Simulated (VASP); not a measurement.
Crystal: HPtBr3.

```
H Pt Br
1.0
     4.68425    0.00000    0.00000
     0.00000    4.68425    0.00000
     0.00000    0.00000    4.68425
H Pt Br
1 1 3
Direct
  0.50000 0.50000 0.50000
  0.00000 0.00000 0.00000
  0.50000 0.50000 0.00000
  0.00000 0.50000 0.50000
  0.50000 0.00000 0.50000
```

The cell was built by a generator and needn't be a form met in nature.

* Program: VASP 6.6.1
* Task: relaxation of cell and atoms
* Functional: PBE
* Potentials or basis: VASP PAW PBE potentials, release 64 (H, Pt, Br)
* Cutoff: 600 eV
* k mesh: 6 × 6 × 6
* Occupations: gaussian, width 0.05 eV
* Spin: no spin polarisation

At the start: pressure -2.3 GPa; volume 20.56 Å³/atom.

**Question.** Where does the relaxation end?

**Answer.** Over 3 steps the energy falls by 9.6 meV/atom and the volume is 19.27 Å³/atom (-6.2 %); space group Pm-3m (No. 221, to 0.05 Å).

Step by step:
```csv
step,energy change (eV),largest force (eV/Å),pressure (GPa),volume (Å³)
1,0.0000,0.0000,-2.27,102.78
2,-0.0420,0.0000,-0.84,98.51
3,-0.0479,0.0000,-0.01,96.36
```

Final structure:
```
H Pt Br
1.0
     4.58465    0.00000    0.00000
     0.00000    4.58465    0.00000
     0.00000    0.00000    4.58465
H Pt Br
1 1 3
Direct
  0.50000 0.50000 0.50000
  0.00000 0.00000 0.00000
  0.50000 0.50000 0.00000
  0.00000 0.50000 0.50000
  0.50000 0.00000 0.50000
```

The PBE cell relaxation behind this (5 atoms in its input) took 2.7 min of wall time on one MPI rank of Intel Xeon Platinum 8488C (Sapphire Rapids). Command: `mpirun -np 1 vasp_std > vasp.out`. The host was shared with other jobs.
